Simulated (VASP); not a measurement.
```
VN
1.0
    0.00000     2.07030     2.07030
    2.07030     0.00000     2.07030
    2.07030     2.07030     0.00000
V N
1 1
Direct
  0.00000   0.00000   0.00000
  0.50000   0.50000   0.50000
```

Method: optB86b-vdW, VASP's PBE PAW potentials (set 64) (plane waves; VASP). Numerical set-up: 520 eV cut-off, 15×15×15 Γ-centred mesh, first-order Methfessel-Paxton smearing of 0.10 eV, potentials V_sv N.

Task: Give the stress tensor in GPa (positive for a compressed cell).

Result: 
```
-9.30   0.00   0.00
 0.00  -9.30   0.00
 0.00   0.00  -9.30
```
The pressure is its mean diagonal, -9.30 GPa.

The compound is VN in the rock salt structure, which distorts at low temperature. This cell is one point of a volume scan, at 1.03 of the reference volume. The run is not spin-polarised, so no magnetic state was tried. VASP warned that the highest band is occupied, so more bands are needed.
